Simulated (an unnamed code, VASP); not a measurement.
# GaN: VASP beside the unnamed code

One calculation is typed for both programs; each brings its own data sets. How far apart do they land? The cell is generated by rule, not measured, and may not be a known phase. The structure shown is the end of the unnamed-code relaxation below.

Method: plane waves, with VASP 6.6.1 beside it; LDA, in the unnamed code.

The structure was built from a prototype and need not be the compound's stable phase.

**1. Starting point**

The structure is tetragonal, space group I4/mmm (No. 139). Conventional cell: a = 3.019 Å, b = 3.019 Å, c = 4.102 Å, α = 90.00°, β = 90.00°, γ = 90.00°. Nearest to N lie 6 Ga at 2.05 to 2.13 Å. Ga has 6 N at 2.05 to 2.13 Å nearest. Farther neighbours and most contacts between anions are not listed.

**2. The unnamed code: relaxation, LDA**

The unnamed code runs on its default PAW (the set named soft_2) files.

This run makes the geometry at which the two programs are then compared.

File input.yaml:

```yaml
crystal:
  lattice:
    - [3.019, 0.0, 0.0]
    - [0.0, 3.019, 0.0]
    - [0.0, 0.0, 4.2703424786]
  atoms:
    - { symbol: "N", position: [0.0, 0.0, 0.0] }
    - { symbol: Ga, position: [0.5, 0.5, 0.0] }
    - { symbol: "N", position: [0.5, 0.5, 0.5] }
    - { symbol: Ga, position: [0.0, 0.0, 0.5] }
kpoints:
  mp_grid: { grid: [8, 8, 6] }
scf:
  occupations: { method: fixed }
  max_iter: 120
hamiltonian:
  xc: lda
output: {}
relax:
  f_tol: 0.01
  max_steps: 40
  cell: { fix: [a, b, angles] }
```

Launch:

```
> dft run input.yaml --threads 4 --pin off --max-ram 10240MiB --backend cpu --events-out ev --progress --plain --runs-dir out
```

Numbers of over 12 decimals in the logs are rounded to 6 here.

What it wrote:

```text
Engine: dft, x86_64-unknown-linux-gnu
Pseudopotentials: kind: paw
Pseudopotential: N, paw, valence charge 5, recommended cutoff 420 eV (normal), N.paw
Pseudopotential: Ga, paw, valence charge 13, recommended cutoff 420 eV (normal), Ga.paw
Functional definition: SPW92
  exchange = slater_x
  correlation = pw_c
Crystal: 4 atoms, lattice volume = 38.921 Å³
Basis set: ecut = 420 eV, 727 PW (Γ)
Bands: 22, of which v1, the nominal top of the filled ones, is band 18 counted from 1 (17 counted from 0)
Symmetry: 32 space group operations
Space group: I4/mmm (ITA 139), of the structure as read, at distance tolerance 3.4e-5 Å
k-points: 60 of 384
Non-local potential: N, projectors of the file, l = 0: 2, l = 1: 2, l = 2: 1
Non-local potential: Ga, projectors of the file, l = 0: 2, l = 1: 2, l = 2: 3, l = 3: 1
PAW form: soft (Blöchl's): semilocal exchange-correlation on the pseudo side does not see the compensation charge
PAW frozen core: N, regenerated for the run's functional, and the local potential with it (the file was generated under x = pbe(κ = 0.804, μ = 0.219515), c = pbe(β = 0.066725))
PAW frozen core: Ga, regenerated for the run's functional, and the local potential with it (the file was generated under x = pbe(κ = 0.804, μ = 0.219515), c = pbe(β = 0.066725))
PAW one-centre angular grid: N, 110 points (default); XC on 64 Gauss nodes
PAW one-centre angular grid: Ga, 590 points (default); XC on 64 Gauss nodes
Initial density: superposition of atomic densities (neutral atoms: chi_scale 0, normalization atom), corrected by the library's trained network
Initial wavefunctions: pseudopotential atomic-orbital guess
Functional: x = slater, c = lda
SCF iter   1: F=—  HF=-8162.338176 eV  |F-HF|=—  |Δ(HF+E_count)|=         —  Δρ=1.32e-2  dr2=6.57e-2  ethr=1.77e-3  ⟨swp⟩=4.3  Hψ=4732  notcnv=0  defer=89
preconditioner: auto → none  [insulator: Δε(μ)=0.029 eV  Ē_g=16.776 eV  n_scr=14 (ndim 8)  ℏωp=35.7 eV  f_vac=0.000  ε∞_Penn≈5.5]
SCF iter   2: F=—  HF=-8162.321478 eV  |F-HF|=—  |Δ(HF+E_count)|=   1.67e-2  Δρ=6.43e-3  dr2=1.09e-2  ethr=1.82e-4  ⟨swp⟩=2.0  Hψ=2238  notcnv=0  defer=120
SCF iter   3: F=—  HF=-8162.318068 eV  |F-HF|=—  |Δ(HF+E_count)|=   3.41e-3  Δρ=1.60e-3  dr2=4.49e-4  ethr=3.03e-5  ⟨swp⟩=2.0  Hψ=1857  notcnv=0  defer=120
SCF iter   4: F=—  HF=-8162.317906 eV  |F-HF|=—  |Δ(HF+E_count)|=   1.62e-4  Δρ=5.85e-4  dr2=4.29e-5  ethr=1.25e-6  ⟨swp⟩=2.7  Hψ=2338  notcnv=0  defer=113
SCF iter   5: F=—  HF=-8162.317880 eV  |F-HF|=—  |Δ(HF+E_count)|=   2.53e-5  Δρ=2.78e-5  dr2=9.07e-8  ethr=1.19e-7  ⟨swp⟩=2.1  Hψ=2351  notcnv=0  defer=4
SCF iter   6: F=-8162.317880 eV  HF=-8162.317880 eV  |F-HF|=5.46e-9  |Δ(HF+E_count)|=   2.00e-8  Δρ=5.03e-6  dr2=4.82e-9  ethr=2.52e-10  ⟨swp⟩=4.0  Hψ=4691  notcnv=0
SCF 1 converged in 6 iterations: F = -8162.317880 eV  dr2 = 4.82e-9
  greatest PAW one-centre occupation: 0.997 electrons in one spin orbital (limit 2), on the Ga atom at site 3 (counted from 0), in its partial waves of l = 2
relax step   1: F+E_penalty+E_count = -8162.31788043 eV  Δ(F+E_penalty+E_count) = +0.000e0 eV  max|allowed force component| = 1.588e-29 eV/Å  Δτ_max = 0.0000 Å  P = -13.598 GPa  Ω = 38.921 Å³  fix = [a, b, alpha, beta, gamma]  reactions: a -13.581, b -13.581 GPa  (6 SCF iters, dr2 threshold 1.00e-7 eV, accepted)
[...]
relax step   4: F+E_penalty+E_count = -8162.39363137 eV  Δ(F+E_penalty+E_count) = -9.935e-4 eV  max|allowed force component| = 1.553e-30 eV/Å  Δτ_max = 0.0000 Å  P = -4.842 GPa  Ω = 37.423 Å³  energy of the carried Pulay correction = +7.093e-3 eV  fix = [a, b, alpha, beta, gamma]  reactions: a -7.255, b -7.255 GPa  (5 SCF iters, dr2 threshold 4.00e-7 eV, accepted)
[...]
relax step   5: F+E_penalty+E_count = -8162.38830886 eV  Δ(F+E_penalty+E_count) = +5.323e-3 eV  max|allowed force component| = 3.192e-30 eV/Å  Δτ_max = 0.0000 Å  P = -5.049 GPa  Ω = 37.423 Å³  fix = [a, b, alpha, beta, gamma]  reactions: a -7.377, b -7.377 GPa  stress off target by 3.92e-1 GPa on what of the cell is left free  SCF on the basis re-selected at this cell (its energy is not comparable with the rows above)  (6 SCF iters)
[...]
relax step   6: F+E_penalty+E_count = -8162.38851453 eV  Δ(F+E_penalty+E_count) = -2.057e-4 eV  max|allowed force component| = 2.194e-30 eV/Å  Δτ_max = 0.0000 Å  P = -4.812 GPa  Ω = 37.389 Å³  energy of the carried Pulay correction = +1.636e-4 eV  fix = [a, b, alpha, beta, gamma]  reactions: a -7.216, b -7.216 GPa  (3 SCF iters, dr2 threshold 3.85e-7 eV, accepted)
[...]
relax step   7: F+E_penalty+E_count = -8162.38842086 eV  Δ(F+E_penalty+E_count) = +9.367e-5 eV  max|allowed force component| = 4.031e-30 eV/Å  Δτ_max = 0.0000 Å  P = -4.815 GPa  Ω = 37.389 Å³  fix = [a, b, alpha, beta, gamma]  reactions: a -7.217, b -7.217 GPa  stress off target by 1.11e-2 GPa on what of the cell is left free  SCF on the basis re-selected at this cell (its energy is not comparable with the rows above)  (5 SCF iters)
basis re-selected at this cell: Δ(F+E_penalty+E_count) = +9.367e-5 eV, ΔP = -0.003 GPa vs the last step (what re-selecting the basis moved, of the pressure what is left beyond the Pulay correction that the steps carried, after the strain that the cell walked since its last selection, with what the two solves' SCF thresholds leave and, on support functions, any second-order correction that the steps lacked; it is no m [...]
SCF converged after 5 iterations
Free energy (F): -8162.388421 eV
Harris-Foulkes:  -8162.388421 eV  (|F-HF|=6.37e-12)
Internal energy: -8162.388421 eV  (E = F + TS)
E sigma→0 (E₀):  -8162.388421 eV
Fermi energy:    12.944279 eV
--- Per-component energies (eV) ---
  E_band       = 86.277596
  E_kinetic    = 496.751983
  E_local      = -3327.078190  (includes V_loc(G=0)·N_el)
  E_nonlocal   = 960.392732
  E_hartree    = 1559.634579
  E_xc         = -255.813124
  E_vxc        = -268.906935  (∫ρ·V_xc dr)
  E_paw        = -4076.969207  (= ΣΔE_a)
  E_vpaw       = -894.150904  (= ΣTr[D̂ρ^β])
  E_aug_tail   = -0.000152  (compensation charges beyond the density's cutoff)
  E_ewald      = -3522.924088
  E_core_change = 3.617048  (= ΣΔE_core)
  E_smearing   = -0.000000  (= −TS)
  E_closure    = -0.000000  (closes the sum)
  Σ components = -8162.388421   (vs F -8162.388421, Δ=0.00e0)
--- Forces (eV/Å), atoms counted from 1 ---
  atom   1  N      0.00000000     0.00000000     0.00000000
  atom   2  Ga    -0.00000000    -0.00000000     0.00000000
  atom   3  N     -0.00000000    -0.00000000     0.00000000
  atom   4  Ga    -0.00000000     0.00000000     0.00000000
  max |Σ_I F_I| component: 5.97e-30 eV/Å
--- Stress (GPa, compression-positive) ---
       -7.217036       0.000000       0.000000
        0.000000      -7.217036       0.000000
        0.000000       0.000000      -0.011107
  P = ⅓ Tr σ = -4.8151 GPa (-48.151 kbar)
--- Relaxed structure (5 steps of the walk, 5 accepted, 2 SCFs on fresh bases) ---
  F+E_penalty+E_count = -8162.38842086 eV   max|allowed force component| = 4.031e-30 eV/Å   (the final SCF, on the basis selected at the relaxed cell)
  cell:  # Å, volume = 37.3890 Å³
    - [3.019, 0, 0.0]
    - [0, 3.019, 0.0]
    - [0.0, 0.0, 4.102207]
  atoms:
    - { symbol: N, position: [0, 0, 0] }
    - { symbol: Ga, position: [0.5, 0.5, 0] }
    - { symbol: N, position: [0.5, 0.5, 0.5] }
    - { symbol: Ga, position: [0, 0, 0.5] }
```

Wall time 3.2 s (4 threads of Intel Xeon Platinum 8488C (Sapphire Rapids), shared host); peak memory 0.43 GiB.

In the SCF lines HF is the Harris–Foulkes energy and dr2 the Hartree energy of the density residual, in eV; the loop may stop once dr2 is under the threshold and the program's other checks hold. Hψ counts applications of the Hamiltonian.

**3. VASP: single point, LDA**

The same cell, functional (in two slightly different forms) and mesh now go to VASP, with its own data sets.

Lines of VASP's logs that name or quote its potential files are left out.

File INCAR:

```
SYSTEM = GaN
PREC = Accurate
ENCUT = 600
EDIFF = 1E-06
NELM = 120
ISMEAR = 0
SIGMA = 0.01
LREAL = .FALSE.
ALGO = Normal
GGA = CA
NBANDS = 24
LORBIT = 11
LWAVE = .FALSE.
LCHARG = .FALSE.
ISIF = 2
LASPH = .TRUE.
GGA_COMPAT = .FALSE.
EFERMI = MIDGAP
```

File POSCAR:

```
GaN
1.0
    3.0190000000      0.0000000000      0.0000000000
    0.0000000000      3.0190000000      0.0000000000
    0.0000000000      0.0000000000      4.1022071356
N Ga
2 2
Direct
    0.0000000000      0.0000000000      0.0000000000
    0.5000000000      0.5000000000      0.5000000000
    0.5000000000      0.5000000000      0.0000000000
    0.0000000000      0.0000000000      0.5000000000
```

File KPOINTS:

```
Automatic mesh
0
Gamma
8 8 6
0 0 0
```

The projector-augmented-wave data sets are N and Ga_d (LDA family, release 64).

Launch:

```
> mpirun -np 1 vasp_std
```

What it wrote:

```text
[banner, memory and clock lines left out]
running    1 mpi-ranks, on    1 nodes
 distrk:  each k-point on    1 cores,    1 groups
 distr:  one band on    1 cores,    1 groups

 POSCAR found type information on POSCAR N Ga
 POSCAR found :  2 types and       4 ions
 LDA part: xc-table for (Slater(with rela. corr.)+CA(PZ))
 , standard interpolation
 POSCAR, INCAR and KPOINTS ok, starting setup
 FFT: planning ... GRIDC
 FFT: planning ... GRID_SOFT
 FFT: planning ... GRID
 WAVECAR not read
 entering main loop
       N       E                     dE             d eps       ncg     rms          rms(c)
DAV:   1     0.257838806508E+03    0.25784E+03   -0.19522E+04  3192   0.318E+03
DAV:   2    -0.645175194415E+00   -0.25848E+03   -0.24822E+03  3184   0.530E+02
DAV:   3    -0.289694559533E+02   -0.28324E+02   -0.28027E+02  3176   0.138E+02
DAV:   4    -0.297991699362E+02   -0.82971E+00   -0.82679E+00  3824   0.249E+01
DAV:   5    -0.298120295063E+02   -0.12860E-01   -0.12842E-01  3232   0.289E+00    0.102E+01
DAV:   6    -0.261548685683E+02    0.36572E+01   -0.10929E+01  5072   0.546E+01    0.292E+00
DAV:   7    -0.261894100236E+02   -0.34541E-01   -0.13656E+00  2936   0.796E+00    0.226E+00
DAV:   8    -0.261553814023E+02    0.34029E-01   -0.24554E-01  4704   0.619E+00    0.954E-01
DAV:   9    -0.261345565664E+02    0.20825E-01   -0.80584E-02  4728   0.480E+00    0.208E-01
DAV:  10    -0.261351036159E+02   -0.54705E-03   -0.44205E-03  3344   0.557E-01    0.463E-02
DAV:  11    -0.261350384851E+02    0.65131E-04   -0.32767E-04  4648   0.398E-01    0.651E-03
DAV:  12    -0.261350421346E+02   -0.36496E-05   -0.38207E-05  3176   0.457E-02    0.733E-03
DAV:  13    -0.261350413226E+02    0.81207E-06   -0.90914E-06  3560   0.425E-02
   1 F= -.26135041E+02 E0= -.26135041E+02  d E =-.766069E-85
```

OUTCAR, selected parts (step 3):

```text
ion  position               nearest neighbor table
   1  0.000  0.000  0.000-   4 2.05   4 2.05   3 2.13   3 2.13   3 2.13   3 2.13
   2  0.500  0.500  0.500-   3 2.05   3 2.05   4 2.13   4 2.13   4 2.13   4 2.13
   3  0.500  0.500  0.000-   2 2.05   2 2.05   1 2.13   1 2.13   1 2.13   1 2.13
   4  0.000  0.000  0.500-   1 2.05   1 2.05   2 2.13   2 2.13   2 2.13   2 2.13

  LATTYP: Found a simple tetragonal cell.
 ALAT       =     3.0190000000
 C/A-ratio  =     1.3587966663

 Subroutine GETGRP returns: Found 16 space group operations
 (whereof 16 operations were pure point group operations)

The static configuration has the point symmetry D_4h.

 Found     60 irreducible k-points:

   k-points           NKPTS =     60   k-points in BZ     NKDIM =     60   number of bands    NBANDS=     24

   dimension x,y,z NGX =    24 NGY =   24 NGZ =   36
   dimension x,y,z NGXF=    48 NGYF=   48 NGZF=   72

   ENCUT  =  600.0 eV  44.10 Ry    6.64 a.u.   6.03  6.03  8.19*2*pi/ulx,y,z

   NELECT =      36.0000    total number of electrons

 k-points in reciprocal lattice and weights: Automatic mesh
   0.00000000  0.00000000  0.00000000       0.003
   0.12500000  0.00000000  0.00000000       0.010
   0.25000000  0.00000000  0.00000000       0.010
   0.37500000  0.00000000  0.00000000       0.010
   0.50000000  0.00000000  0.00000000       0.005
   0.12500000  0.12500000  0.00000000       0.010
   0.25000000  0.12500000  0.00000000       0.021
   0.37500000  0.12500000  0.00000000       0.021
   0.50000000  0.12500000  0.00000000       0.010
[...]
0.50000000  0.37500000  0.50000000       0.010
   0.50000000  0.50000000  0.50000000       0.003

 average (electrostatic) potential at core
       1 -59.3841       2 -59.3841       3 -62.7506       4 -62.7506

 E-fermi :   7.8869

 k-point     1 :       0.0000    0.0000    0.0000
  band No.  band energies     occupation
    ...
     14       4.5234      2.00000
     15       4.5234      2.00000
     16       6.9954      2.00000
     17       7.3872      2.00000
     18       7.3872      2.00000
     19       8.0239      0.00000
     20      10.2318      0.00000
     21      15.2631      0.00000
     22      19.9986      0.00000
     23      21.9278      0.00000
    ...

 k-point     2 :       0.1250    0.0000    0.0000
  band No.  band energies     occupation
    ...
     14       3.4584      2.00000
     15       4.7686      2.00000
     16       6.3389      2.00000
     17       6.7844      2.00000
     18       7.4947      2.00000
     19       9.0313      0.00000
     20      11.1913      0.00000
     21      15.7486      0.00000
     22      19.7955      0.00000
     23      20.4274      0.00000
    ...

 k-point     3 :       0.2500    0.0000    0.0000
  band No.  band energies     occupation
    ...
     14       2.0501      2.00000
     15       4.6362      2.00000
     16       5.4450      2.00000
     17       6.1364      2.00000
     18       7.7101      2.00000
     19      10.5570      0.00000
     20      12.6868      0.00000
     21      16.5211      0.00000
     22      18.1594      0.00000
     23      18.7572      0.00000
    ...

  Total       -1.4296478     -1.4296478      0.3419423      0.0000000     -0.0000000     -0.0000000
  in kB      -61.2626569    -61.2626569     14.6527673      0.0000000     -0.0000000     -0.0000000
  external PRESSURE =     -35.9575155 kB  Pullay stress =       0.0000000 kB

  energy-cutoff  :      600.00
  volume of cell :       37.39
      direct lattice vectors                 reciprocal lattice vectors
     3.019000000  0.000000000  0.000000000     0.331235508  0.000000000  0.000000000
     0.000000000  3.019000000  0.000000000     0.000000000  0.331235508  0.000000000
     0.000000000  0.000000000  4.102207136     0.000000000  0.000000000  0.243771211

 POSITION                                       TOTAL-FORCE (eV/Angst)
 -----------------------------------------------------------------------------------
      0.00000      0.00000      0.00000        -0.000000     -0.000000      0.000000
      1.50950      1.50950      2.05110        -0.000000     -0.000000     -0.000000
      1.50950      1.50950      0.00000         0.000000      0.000000     -0.000000
      0.00000      0.00000      2.05110        -0.000000     -0.000000      0.000000
 -----------------------------------------------------------------------------------
    total drift:                                0.000000     -0.000000     -0.000000

  FREE ENERGIE OF THE ION-ELECTRON SYSTEM (eV)
  ---------------------------------------------------
  free  energy   TOTEN  =       -26.1350413226 eV

  energy  without entropy=      -26.1350413226  energy(sigma->0) =      -26.13504132

 total charge
# of ion       s       p       d       tot
------------------------------------------
    1        1.224   2.467   0.000   3.691
    2        1.224   2.467   0.000   3.691
    3        0.731   0.765  10.205  11.701
    4        0.731   0.765  10.205  11.701
--------------------------------------------------
tot          3.910   6.464  20.411  30.785

[... 3 further parts left out ...]
```

The run ends at a pressure of -3.60 GPa.

**4. Differences**

Known differences besides the potentials themselves: the two LDA forms differ slightly; fixed occupations in the unnamed code, narrow Gaussian smearing in VASP; the cutoff is 420 eV in the unnamed code and 600 eV in VASP; VASP's log shows a relativistic correction to its local exchange, the unnamed code's none; the unnamed code's pressure holds a Pulay correction, VASP's none. Total energies have different zeros and are not compared.

Both answers:

```csv
quantity,unnamed code,VASP,difference
pressure (GPa),-4.82,-3.60,-1.22
gap on the k mesh (eV),0.255,0.274,-0.019
```

A gap on the mesh is an upper bound, since the band edges may lie between its points.

**5. Outcome**

* difference in pressure (single point, LDA): -1.2 GPa

The difference in pressure is -1.2 GPa (single point, LDA), beyond the 1 GPa picked in this series as the mark of a large difference. What causes the difference of the single point, LDA pair stays open here. How closely two codes agree says nothing of how well the functional describes the real material.

[Lines on the potential files, build, host, timing and source positions are cut from VASP's logs without a mark.]

[Logs are printed without paths, hosts, clocks, repeated set-up lines and the standing remarks that a program may print on its own settings, such as how far it seeks lower states.]

[Hosts, paths, dates, database ids (printed as entryN), source tags and the programs' standing remarks are cut or masked in the printed files.]

[VASP runs that did not converge can be left out without a line of their own.]
